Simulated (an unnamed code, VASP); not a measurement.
# Cross-check of TaO2 between VASP and the unnamed code, part 2 of 2

Wanted: the spread between two codes on one cell, functional and k mesh. The cell is taken from a series of runs on this material, whose earlier steps may have relaxed, scaled, displaced or heated it; both programs get it as it stands.

VASP 6.6.1 and the unnamed code.

So far: Starting point; VASP: single point, PBE, pair 1; the unnamed code: single point, PBE, pair 1; Differences; Further runs.

## Step 6: unnamed code: single point, PBE, pair 2

Level of this step: the unnamed code beside VASP: Kohn-Sham DFT, plane waves, PBE (unnamed code).

With cell and atoms fixed, the geometry can't cause a difference; cores, projectors, grids and the points listed under the comparison can.

The cell is taken from a series of runs on this material, whose earlier steps may have relaxed, scaled, displaced or heated it; both programs get it as it stands.

input.yaml

```yaml
crystal:
  lattice:
    - [2.9759263965, 0.0, 0.0]
    - [1.4879631982, 7.7316835775, 0.0]
    - [0.0, 0.0, 28.7]
  atoms:
    - { symbol: Ta, position: [0.8846102319, 0.2222222222, 0.3484320557] }
    - { symbol: Ta, position: [0.224364412, 0.5555555556, 0.3484320557] }
    - { symbol: Ta, position: [0.5576921004, 0.8888888889, 0.3484320557] }
    - { symbol: O, position: [0.4578856371, 0.1111111111, 0.3895865117] }
    - { symbol: O, position: [0.776165907, 0.4444444444, 0.3895865117] }
    - { symbol: O, position: [0.0992817307, 0.7777777778, 0.3895865117] }
    - { symbol: O, position: [0.4578856371, 0.1111111111, 0.3072775997] }
    - { symbol: O, position: [0.776165907, 0.4444444444, 0.3072775997] }
    - { symbol: O, position: [0.0992817307, 0.7777777778, 0.3072775997] }
  periodic: [true, true, false]
kpoints:
  mp_grid: { grid: [12, 12, 1] }
hamiltonian:
  xc: pbe
scf:
  occupations: { method: methfessel_paxton, width: 0.15 }
output:
  forces: true
  stress: true
  eigenvalues: true
```

On the command line:

```console
$ dft run input.yaml --threads 8 --pin off --max-ram 14336MiB --backend cpu --events-out ev --progress --plain --runs-dir out
```

Numbers of over 12 decimals in the logs are rounded to 6 here.

Output:

```text
[...]
Crystal: 9 atoms, lattice volume = 660.356 Å³
Basis set: ecut = 420 eV, 12771 PW (Γ), exchange–correlation on 40×108×384 points (8 copies of the dense FFT grid, shifted against one another)
Bands: 47, of which v1, the nominal top of the filled ones, is band 38 counted from 1 (37 counted from 0)
Symmetry: 2 space group operations
[...]
k-point 0: bands = [... 34 lower, -8.8930, -8.8817, -6.7934, -6.7840, -4.9673, -3.3916, -2.9713, -2.9669, ... 5 higher]
  k-point 1: bands = [... 34 lower, -8.9090, -8.8644, -6.8035, -6.7198, -4.9794, -3.3857, -2.9678, -2.9272, ... 5 higher]
  k-point 2: bands = [... 34 lower, -8.9266, -8.8433, -6.7723, -6.5972, -5.0284, -3.3343, -2.9572, -2.8324, ... 5 higher]
  k-point 73: bands = [... 34 lower, -8.9655, -8.9460, -7.0750, -6.8851, -6.5632, -3.0202, -2.9752, -2.4088, ... 5 higher]
[key lines of the parts left out:]
SCF converged after 9 iterations
Free energy (F): -33207.234320 eV
Fermi energy:    -6.763256 eV
P = ½ c Tr σ = 0.0077 N/m
```

It took 29 s on 8 threads of Arm Neoverse V2, shared host; peak memory 2.3 GiB.

## Step 7: VASP: single point, PBE, pair 2

The same cell, functional, mesh and smearing now go to VASP, with its own data sets.

INCAR

```
SYSTEM = TaO2
PREC = Accurate
ENCUT = 520
EDIFF = 1E-06
NELM = 120
ISMEAR = 1
SIGMA = 0.15
LREAL = .FALSE.
ALGO = Normal
GGA = PE
NBANDS = 43
LASPH = .TRUE.
LORBIT = 11
LWAVE = .FALSE.
LCHARG = .FALSE.
ISIF = 2
LDIPOL = .TRUE.
IDIPOL = 3
DIPOL = 0.5 0.5 0.348
LVHAR = .TRUE.
GGA_COMPAT = .FALSE.
NELMDL = -8
KPAR = 2
```

POSCAR

```
TaO2
1.0
    2.9759263965      0.0000000000      0.0000000000
    1.4879631982      7.7316835775      0.0000000000
    0.0000000000      0.0000000000     28.7000000000
Ta O
3 6
Direct
    0.8846102319      0.2222222222      0.3484320557
    0.2243644120      0.5555555556      0.3484320557
    0.5576921004      0.8888888889      0.3484320557
    0.4578856371      0.1111111111      0.3895865117
    0.7761659070      0.4444444444      0.3895865117
    0.0992817307      0.7777777778      0.3895865117
    0.4578856371      0.1111111111      0.3072775997
    0.7761659070      0.4444444444      0.3072775997
    0.0992817307      0.7777777778      0.3072775997
```

KPOINTS

```
Automatic mesh
0
Gamma
12 12 1
0 0 0
```

Potentials, in the order of the species: Ta_pv and O (PBE family, release 64).

On the command line:

```console
$ mpirun -np 2 vasp_std
```

Output:

```text
[... set-up lines as in an earlier step ...]
 entering main loop
       N       E                     dE             d eps       ncg     rms          rms(c)
DAV:   1     0.638233792332E+03    0.63823E+03   -0.31830E+04  8180   0.122E+03
DAV:   2     0.695207757708E+01   -0.63128E+03   -0.61585E+03  9130   0.295E+02
DAV:   3    -0.967432214493E+02   -0.10370E+03   -0.10310E+03  7054   0.122E+02
DAV:   4    -0.100226056652E+03   -0.34828E+01   -0.34542E+01  8352   0.238E+01
[...]
DAV:  27    -0.859079264435E+02   -0.37718E-05   -0.95603E-08  5121   0.682E-04    0.968E-05
DAV:  28    -0.859079277489E+02   -0.13054E-05   -0.32736E-08  4739   0.430E-04    0.103E-04
DAV:  29    -0.859079283007E+02   -0.55181E-06   -0.14106E-08  4459   0.301E-04
   1 F= -.85907928E+02 E0= -.85904732E+02  d E =-.958813E-02
```

From OUTCAR (step 7):

```text
  Total        0.7147364      0.6978758      0.8021322      0.0004940      0.0000000      0.0000000
  in kB        1.7341166      1.6932090      1.9461592      0.0011985      0.0000000      0.0000000
  external PRESSURE =       1.7911616 kB  Pullay stress =       0.0000000 kB

 POSITION                                       TOTAL-FORCE (eV/Angst)
 -----------------------------------------------------------------------------------
      2.96319      1.71815     10.00000        -0.290122      0.173017      0.000000
      1.49434      4.29538     10.00000         0.182291      0.087446      0.000000
      2.98228      6.87261     10.00000         0.149257      0.142672      0.000000
      1.52796      0.85908     11.18113         0.043739     -0.074116      0.151372
      2.97113      3.43630     11.18113        -0.010466     -0.052370      0.135323
      1.45276      6.01353     11.18113        -0.053986     -0.075083      0.120764
      1.52796      0.85908      8.81887         0.043739     -0.074116     -0.151372
      2.97113      3.43630      8.81887        -0.010466     -0.052370     -0.135323
      1.45276      6.01353      8.81887        -0.053986     -0.075083     -0.120764
 -----------------------------------------------------------------------------------
    total drift:                                0.000380     -0.001768      0.000069

  FREE ENERGIE OF THE ION-ELECTRON SYSTEM (eV)
  ---------------------------------------------------
  free  energy   TOTEN  =       -85.9079283007 eV

  energy  without entropy=      -85.8983401751  energy(sigma->0) =      -85.90473226

[... 1 part as in an earlier step ...]

[... 2 further parts left out ...]
[key lines of the parts left out:]
E-fermi :  -5.0631
```

The run ends at a pressure of 0.18 GPa, with forces up to 0.34 eV/Å.

## Step 8: Comparison

What differs besides the data sets and the points named for the pairs above, as far as they apply: the data sets hold 75 valence electrons in the unnamed code (on its default PAW (the set named soft_2) files) and 69 in VASP. Total energies have different zeros and are not compared.

Forces (eV/Å; atoms numbered as in POSCAR):

```
atom         unnamed x, y, z            VASP x, y, z
 Ta1    -0.321, 0.171, 0.000    -0.290, 0.173, 0.000
 Ta2     0.189, 0.087, 0.000     0.182, 0.087, 0.000
 Ta3     0.173, 0.140, 0.000     0.149, 0.143, 0.000
  O4    0.056, -0.073, 0.064    0.044, -0.074, 0.151
  O5   -0.014, -0.052, 0.050   -0.010, -0.052, 0.135
  O6   -0.063, -0.074, 0.034   -0.054, -0.075, 0.121
  O7   0.056, -0.073, -0.064   0.044, -0.074, -0.151
  O8  -0.014, -0.052, -0.050  -0.010, -0.052, -0.135
  O9  -0.063, -0.074, -0.034  -0.054, -0.075, -0.121
```

The forces differ by 42 meV/Å r.m.s., which is 36.8 % of the r.m.s. force of 0.113 eV/Å (both taken over all components). Where the cell holds vacuum, a pressure given here is an average over it and none of the material.

## Step 9: unnamed code: single point, PBE, pair 3

With cell and atoms fixed, the geometry can't cause a difference; cores, projectors, grids and the points listed under the comparison can.

The cell is taken from a series of runs on this material, whose earlier steps may have relaxed, scaled, displaced or heated it; both programs get it as it stands.

input.yaml

```yaml
crystal:
  lattice:
    - [2.9759263965, 0.0, 0.0]
    - [1.4879631982, 7.7316835775, 0.0]
    - [0.0, 0.0, 28.7]
  atoms:
    - { symbol: Ta, position: [0.880331575, 0.2222222222, 0.3484320557] }
    - { symbol: Ta, position: [0.2265066018, 0.5555555556, 0.3484320557] }
    - { symbol: Ta, position: [0.5598286453, 0.8888888889, 0.3484320557] }
    - { symbol: O, position: [0.4713268297, 0.1111111111, 0.3895865117] }
    - { symbol: O, position: [0.7745540363, 0.4444444444, 0.3895865117] }
    - { symbol: O, position: [0.0874523504, 0.7777777778, 0.3895865117] }
    - { symbol: O, position: [0.4713268297, 0.1111111111, 0.3072775997] }
    - { symbol: O, position: [0.7745540363, 0.4444444444, 0.3072775997] }
    - { symbol: O, position: [0.0874523504, 0.7777777778, 0.3072775997] }
  periodic: [true, true, false]
kpoints:
  mp_grid: { grid: [12, 12, 1] }
hamiltonian:
  xc: pbe
scf:
  occupations: { method: methfessel_paxton, width: 0.15 }
output:
  forces: true
  stress: true
  eigenvalues: true
```

On the command line:

```console
$ dft run input.yaml --threads 8 --pin off --max-ram 14336MiB --backend cpu --events-out ev --progress --plain --runs-dir out
```

Output:

```text
[...]
Crystal: 9 atoms, lattice volume = 660.356 Å³
Basis set: ecut = 420 eV, 12771 PW (Γ), exchange–correlation on 40×108×384 points (8 copies of the dense FFT grid, shifted against one another)
Bands: 47, of which v1, the nominal top of the filled ones, is band 38 counted from 1 (37 counted from 0)
Symmetry: 2 space group operations
[...]
k-point 0: bands = [... 34 lower, -8.9099, -8.8724, -6.7911, -6.7662, -5.0041, -3.4389, -3.0169, -2.9997, ... 5 higher]
  k-point 1: bands = [... 34 lower, -8.9183, -8.8623, -6.7930, -6.7105, -5.0136, -3.4401, -3.0138, -2.9595, ... 5 higher]
  k-point 2: bands = [... 34 lower, -8.9312, -8.8444, -6.7589, -6.5914, -5.0555, -3.4081, -3.0058, -2.8648, ... 5 higher]
  k-point 73: bands = [... 34 lower, -8.9755, -8.9226, -7.1691, -6.8234, -6.5028, -3.0329, -2.9485, -2.4000, ... 5 higher]
[key lines of the parts left out:]
SCF converged after 10 iterations
Free energy (F): -33207.237015 eV
Fermi energy:    -6.721314 eV
P = ½ c Tr σ = 0.1449 N/m
```

Run time: 29 s. Hardware: 8 threads of Arm Neoverse V2, shared host; peak memory 2.3 GiB.

## Step 10: VASP: single point, PBE, pair 3

The same cell, functional, mesh and smearing now go to VASP, with its own data sets.

INCAR is that of step 7.

POSCAR

```
TaO2
1.0
    2.9759263965      0.0000000000      0.0000000000
    1.4879631982      7.7316835775      0.0000000000
    0.0000000000      0.0000000000     28.7000000000
Ta O
3 6
Direct
    0.8803315750      0.2222222222      0.3484320557
    0.2265066018      0.5555555556      0.3484320557
    0.5598286453      0.8888888889      0.3484320557
    0.4713268297      0.1111111111      0.3895865117
    0.7745540363      0.4444444444      0.3895865117
    0.0874523504      0.7777777778      0.3895865117
    0.4713268297      0.1111111111      0.3072775997
    0.7745540363      0.4444444444      0.3072775997
    0.0874523504      0.7777777778      0.3072775997
```

KPOINTS is that of step 7.

On the command line:

```console
$ mpirun -np 2 vasp_std
```

Output:

```text
[... set-up lines as in an earlier step ...]
 entering main loop
       N       E                     dE             d eps       ncg     rms          rms(c)
DAV:   1     0.639014340081E+03    0.63901E+03   -0.31828E+04  8172   0.122E+03
DAV:   2     0.732685440550E+01   -0.63169E+03   -0.61604E+03  9118   0.296E+02
DAV:   3    -0.967102981793E+02   -0.10404E+03   -0.10343E+03  7000   0.122E+02
DAV:   4    -0.100247360407E+03   -0.35371E+01   -0.35104E+01  8296   0.240E+01
[...]
DAV:  27    -0.859071935372E+02   -0.38276E-05   -0.99450E-08  5031   0.722E-04    0.130E-04
DAV:  28    -0.859071950059E+02   -0.14686E-05   -0.38586E-08  4631   0.469E-04    0.920E-05
DAV:  29    -0.859071959754E+02   -0.96950E-06   -0.27199E-08  4723   0.368E-04
   1 F= -.85907196E+02 E0= -.85905800E+02  d E =-.418884E-02
```

OUTCAR, selected parts (step 10):

```text
  Total        1.0302491      0.8083071      1.5501023      0.0307003      0.0000000      0.0000000
  in kB        2.4996239      1.9611410      3.7609088      0.0744860      0.0000000      0.0000000
  external PRESSURE =       2.7405579 kB  Pullay stress =       0.0000000 kB

 POSITION                                       TOTAL-FORCE (eV/Angst)
 -----------------------------------------------------------------------------------
      2.95046      1.71815     10.00000         0.031757      0.415480      0.000000
      1.50071      4.29538     10.00000         0.108635      0.139694      0.000000
      2.98864      6.87261     10.00000         0.005625      0.253249      0.000000
      1.56796      0.85908     11.18113        -0.165907     -0.174359      0.297480
      2.96633      3.43630     11.18113        -0.002305     -0.079656      0.218341
      1.41756      6.01353     11.18113         0.095204     -0.150197      0.208761
      1.56796      0.85908      8.81887        -0.165907     -0.174359     -0.297480
      2.96633      3.43630      8.81887        -0.002305     -0.079656     -0.218341
      1.41756      6.01353      8.81887         0.095204     -0.150197     -0.208761
 -----------------------------------------------------------------------------------
    total drift:                                0.001100     -0.002562      0.000084

  FREE ENERGIE OF THE ION-ELECTRON SYSTEM (eV)
  ---------------------------------------------------
  free  energy   TOTEN  =       -85.9071959754 eV

  energy  without entropy=      -85.9030071306  energy(sigma->0) =      -85.90579969

[... 2 parts as in an earlier step ...]

[... 1 further part left out ...]
[key lines of the parts left out:]
E-fermi :  -5.0209
```

The run ends at a pressure of 0.27 GPa, with forces up to 0.42 eV/Å.

## Step 11: Differences

What differs besides the data sets and the points named for the pairs above, as far as they apply: the data sets hold 75 valence electrons in the unnamed code (on its default PAW (the set named soft_2) files) and 69 in VASP. Total energies have different zeros and are not compared.

Forces (eV/Å; atoms numbered as in POSCAR):

```
atom         unnamed x, y, z            VASP x, y, z
 Ta1    -0.029, 0.408, 0.000     0.032, 0.415, 0.000
 Ta2     0.120, 0.140, 0.000     0.109, 0.140, 0.000
 Ta3     0.054, 0.246, 0.000     0.006, 0.253, 0.000
  O4   -0.140, -0.170, 0.205   -0.166, -0.174, 0.297
  O5   -0.008, -0.081, 0.132   -0.002, -0.080, 0.218
  O6    0.076, -0.146, 0.119    0.095, -0.150, 0.209
  O7  -0.140, -0.170, -0.205  -0.166, -0.174, -0.297
  O8  -0.008, -0.081, -0.132  -0.002, -0.080, -0.218
  O9   0.076, -0.146, -0.119   0.095, -0.150, -0.209
```

The forces differ by 46 meV/Å r.m.s., which is 26.3 % of the r.m.s. force of 0.174 eV/Å (both taken over all components). Where the cell holds vacuum, a pressure given here is an average over it and none of the material.

## Step 12: Outcome

```
r.m.s. force difference (single point, PBE, pair 1) : 41 meV/Å
r.m.s. force difference (single point, PBE, pair 2) : 42 meV/Å
r.m.s. force difference (single point, PBE, pair 3) : 46 meV/Å
```

What this shows: The r.m.s. force difference is 46 meV/Å (single point, PBE, pair 3), beyond the 12 meV/Å picked in this series as the mark of a large difference. The data sets hold unlike numbers of valence electrons (75 in the unnamed code and 69 in VASP), so part of the differences may come from the potentials. Single point, PBE, pair 1, VASP with the data sets Ta_sv_GW and O: r.m.s. force difference goes from 41 to 17 meV/Å. What causes the difference of the single point, PBE, pair 2 pair stays open here. What causes the difference of the single point, PBE, pair 3 pair stays open here. Such differences can come from data sets, numerical settings and the points named under the comparisons, not from the functional's error against experiment.

[Lines on the potential files, build, host, timing and source positions are cut from VASP's logs without a mark.]

[Logs are printed without paths, hosts, clocks, repeated set-up lines and the standing remarks that a program may print on its own settings, such as how far it seeks lower states.]

[Hosts, paths, dates, database ids (printed as entryN), source tags and the programs' standing remarks are cut or masked in the printed files.]

[VASP runs that did not converge can be left out without a line of their own.]
